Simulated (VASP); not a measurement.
OSZICAR of a VASP run on MoSe2 (2H layered):

**OSZICAR**
```
       N       E                     dE             d eps       ncg     rms          rms(c)
DAV:   1     0.437770226740E+03    0.43777E+03   -0.27922E+04  1120   0.147E+03
DAV:   2    -0.472735887669E+01   -0.44250E+03   -0.43369E+03  1258   0.373E+02
DAV:   3    -0.282981549748E+02   -0.23571E+02   -0.23372E+02  1246   0.742E+01
DAV:   4    -0.288017292284E+02   -0.50357E+00   -0.50185E+00  1251   0.103E+01
DAV:   5    -0.288125397513E+02   -0.10811E-01   -0.10807E-01  1258   0.137E+00    0.248E+01
DAV:   6    -0.276552741919E+02    0.11573E+01   -0.16401E+01  1095   0.203E+01    0.756E+00
DAV:   7    -0.272852069780E+02    0.37007E+00   -0.10717E+01  1077   0.150E+01    0.703E+00
DAV:   8    -0.269172783671E+02    0.36793E+00   -0.15256E+00  1242   0.632E+00    0.179E+00
DAV:   9    -0.269222647952E+02   -0.49864E-02   -0.18175E-01  1326   0.195E+00    0.896E-01
DAV:  10    -0.269175874487E+02    0.46773E-02   -0.33411E-02  1221   0.100E+00    0.114E-01
DAV:  11    -0.269177974339E+02   -0.20999E-03   -0.11227E-03  1190   0.182E-01    0.520E-02
DAV:  12    -0.269177799816E+02    0.17452E-04   -0.23991E-04  1274   0.874E-02    0.110E-02
DAV:  13    -0.269177849909E+02   -0.50093E-05   -0.27470E-05  1161   0.295E-02    0.106E-02
DAV:  14    -0.269177845993E+02    0.39162E-06   -0.42723E-06  1046   0.122E-02
   1 F= -.26917785E+02 E0= -.26917785E+02  d E =-.269178E+02
       N       E                     dE             d eps       ncg     rms          rms(c)
DAV:   1    -0.330646796181E+02   -0.61469E+01   -0.13806E+02  1015   0.906E+01    0.181E+01
DAV:   2    -0.314857385432E+02    0.15789E+01   -0.89778E+01  1170   0.498E+01    0.112E+01
DAV:   3    -0.268699401496E+02    0.46158E+01   -0.20541E+01  1141   0.179E+01    0.488E+00
DAV:   4    -0.267937013867E+02    0.76239E-01   -0.10990E+00  1145   0.466E+00    0.286E+00
DAV:   5    -0.267626434366E+02    0.31058E-01   -0.31698E-01  1131   0.343E+00    0.825E-01
DAV:   6    -0.267573625551E+02    0.52809E-02   -0.32390E-02  1193   0.917E-01    0.404E-01
DAV:   7    -0.267579437966E+02   -0.58124E-03   -0.21703E-03  1209   0.212E-01    0.141E-01
DAV:   8    -0.267577983995E+02    0.14540E-03   -0.17042E-03  1252   0.158E-01    0.457E-02
DAV:   9    -0.267578034062E+02   -0.50067E-05   -0.25069E-04  1353   0.731E-02    0.201E-02
DAV:  10    -0.267577951007E+02    0.83054E-05   -0.41932E-05  1285   0.306E-02    0.344E-03
DAV:  11    -0.267577957604E+02   -0.65965E-06   -0.35255E-06  1032   0.786E-03
   2 F= -.26757796E+02 E0= -.26757796E+02  d E =0.159989E+00
       N       E                     dE             d eps       ncg     rms          rms(c)
DAV:   1    -0.292090327992E+02   -0.24512E+01   -0.53605E+01  1006   0.558E+01    0.151E+01
DAV:   2    -0.275727728201E+02    0.16363E+01   -0.12884E+01  1110   0.220E+01    0.437E+00
DAV:   3    -0.271326804032E+02    0.44009E+00   -0.44650E+00  1132   0.838E+00    0.250E+00
DAV:   4    -0.270058532524E+02    0.12683E+00   -0.69220E-01  1102   0.477E+00    0.106E+00
DAV:   5    -0.270060297509E+02   -0.17650E-03   -0.83418E-02  1182   0.166E+00    0.111E+00
DAV:   6    -0.270041592234E+02    0.18705E-02   -0.22222E-02  1216   0.701E-01    0.177E-01
DAV:   7    -0.270040335226E+02    0.12570E-03   -0.38836E-03  1219   0.357E-01    0.482E-02
DAV:   8    -0.270039869736E+02    0.46549E-04   -0.14063E-04  1339   0.611E-02    0.384E-02
DAV:   9    -0.270039785446E+02    0.84290E-05   -0.55521E-05  1198   0.411E-02    0.773E-03
DAV:  10    -0.270039780526E+02    0.49198E-06   -0.11427E-06   776   0.618E-03
   3 F= -.27003978E+02 E0= -.27003978E+02  d E =-.861935E-01
       N       E                     dE             d eps       ncg     rms          rms(c)
DAV:   1    -0.270043122973E+02   -0.33375E-03   -0.71281E-03  1020   0.653E-01    0.166E-01
DAV:   2    -0.270041153905E+02    0.19691E-03   -0.23031E-03  1140   0.282E-01    0.568E-02
DAV:   3    -0.270040260768E+02    0.89314E-04   -0.78811E-04  1160   0.113E-01    0.309E-02
DAV:   4    -0.270040101603E+02    0.15916E-04   -0.92392E-05  1143   0.565E-02    0.790E-03
DAV:   5    -0.270040112690E+02   -0.11086E-05   -0.11413E-05  1180   0.173E-02    0.103E-02
DAV:   6    -0.270040119302E+02   -0.66126E-06   -0.30629E-06   869   0.896E-03
   4 F= -.27004012E+02 E0= -.27004012E+02  d E =-.862273E-01
       N       E                     dE             d eps       ncg     rms          rms(c)
DAV:   1    -0.270563553800E+02   -0.52344E-01   -0.17193E+00   992   0.920E+00    0.136E+00
DAV:   2    -0.270207743863E+02    0.35581E-01   -0.10196E-01  1020   0.199E+00    0.495E-01
DAV:   3    -0.270139162633E+02    0.68581E-02   -0.19364E-02  1171   0.735E-01    0.258E-01
DAV:   4    -0.270135387972E+02    0.37747E-03   -0.43708E-03  1238   0.363E-01    0.192E-01
DAV:   5    -0.270132975220E+02    0.24128E-03   -0.14388E-03  1237   0.167E-01    0.492E-02
DAV:   6    -0.270132916548E+02    0.58672E-05   -0.13893E-04  1220   0.653E-02    0.123E-02
DAV:   7    -0.270132905919E+02    0.10629E-05   -0.13549E-05  1046   0.163E-02    0.330E-03
DAV:   8    -0.270132907660E+02   -0.17413E-06   -0.10159E-06   763   0.510E-03
   5 F= -.27013291E+02 E0= -.27013291E+02  d E =-.927884E-02
       N       E                     dE             d eps       ncg     rms          rms(c)
DAV:   1    -0.270138162722E+02   -0.52568E-03   -0.17853E-02  1006   0.937E-01    0.139E-01
DAV:   2    -0.270134484415E+02    0.36783E-03   -0.10518E-03  1034   0.199E-01    0.508E-02
DAV:   3    -0.270133766713E+02    0.71770E-04   -0.19952E-04  1156   0.754E-02    0.271E-02
DAV:   4    -0.270133723517E+02    0.43196E-05   -0.40696E-05  1234   0.348E-02    0.188E-02
DAV:   5    -0.270133695003E+02    0.28515E-05   -0.14238E-05  1109   0.168E-02    0.484E-03
DAV:   6    -0.270133691726E+02    0.32767E-06   -0.14163E-06   651   0.746E-03
   6 F= -.27013369E+02 E0= -.27013369E+02  d E =-.935724E-02
       N       E                     dE             d eps       ncg     rms          rms(c)
DAV:   1    -0.270150671045E+02   -0.16976E-02   -0.49939E-02   999   0.142E+00    0.234E-01
DAV:   2    -0.270143020309E+02    0.76507E-03   -0.10799E-02  1158   0.580E-01    0.141E-01
DAV:   3    -0.270138960774E+02    0.40595E-03   -0.21322E-03  1102   0.200E-01    0.425E-02
DAV:   4    -0.270138524312E+02    0.43646E-04   -0.33002E-04  1016   0.101E-01    0.236E-02
DAV:   5    -0.270138535724E+02   -0.11412E-05   -0.11984E-05  1189   0.161E-02    0.149E-02
DAV:   6    -0.270138526446E+02    0.92772E-06   -0.37957E-06   970   0.944E-03
   7 F= -.27013853E+02 E0= -.27013853E+02  d E =-.483472E-03
       N       E                     dE             d eps       ncg     rms          rms(c)
DAV:   1    -0.270259306049E+02   -0.12077E-01   -0.44746E-01   999   0.424E+00    0.704E-01
DAV:   2    -0.270190724439E+02    0.68582E-02   -0.98708E-02  1158   0.175E+00    0.424E-01
DAV:   3    -0.270153407826E+02    0.37317E-02   -0.19471E-02  1088   0.603E-01    0.127E-01
DAV:   4    -0.270149574683E+02    0.38331E-03   -0.29565E-03  1016   0.300E-01    0.700E-02
DAV:   5    -0.270149719556E+02   -0.14487E-04   -0.10866E-04  1316   0.481E-02    0.449E-02
DAV:   6    -0.270149657850E+02    0.61706E-05   -0.34228E-05  1256   0.256E-02    0.848E-03
DAV:   7    -0.270149654674E+02    0.31763E-06   -0.49149E-06  1018   0.113E-02
   8 F= -.27014965E+02 E0= -.27014965E+02  d E =-.159629E-02
       N       E                     dE             d eps       ncg     rms          rms(c)
DAV:   1    -0.270595239189E+02   -0.44558E-01   -0.17895E+00   999   0.847E+00    0.141E+00
DAV:   2    -0.270324882675E+02    0.27036E-01   -0.40141E-01  1158   0.353E+00    0.856E-01
DAV:   3    -0.270171988292E+02    0.15289E-01   -0.78778E-02  1096   0.121E+00    0.251E-01
DAV:   4    -0.270156771945E+02    0.15216E-02   -0.11728E-02  1000   0.591E-01    0.138E-01
DAV:   5    -0.270157430048E+02   -0.65810E-04   -0.45247E-04  1310   0.965E-02    0.918E-02
DAV:   6    -0.270157181317E+02    0.24873E-04   -0.15039E-04  1288   0.536E-02    0.169E-02
DAV:   7    -0.270157175707E+02    0.56096E-06   -0.19655E-05  1188   0.218E-02    0.396E-03
DAV:   8    -0.270157178974E+02   -0.32672E-06   -0.16664E-06   849   0.571E-03
   9 F= -.27015718E+02 E0= -.27015718E+02  d E =-.234872E-02
```

Question: Which electronic solver shows in the log?

Answer: It is blocked Davidson (ALGO = Normal, or the opening steps of other solvers). The INCAR had ALGO = Normal.

Question: Can the final energy be trusted as converged?

Answer: Self-consistency was reached. It stopped with EDIFF = 1E-6, NELM = 100, NSW = 60 and EDIFFG = -0.02 after 9 ionic steps (optB88-vdW, plane waves, VASP's PBE PAW potentials (set 64)). Energy and stress use the plane-wave basis of the starting cell.

The compound is MoSe2 in the 2H layered structure. This run relaxes it. Symmetry was kept, so distortions that lower it aren't found. The start is the result of an earlier pass.
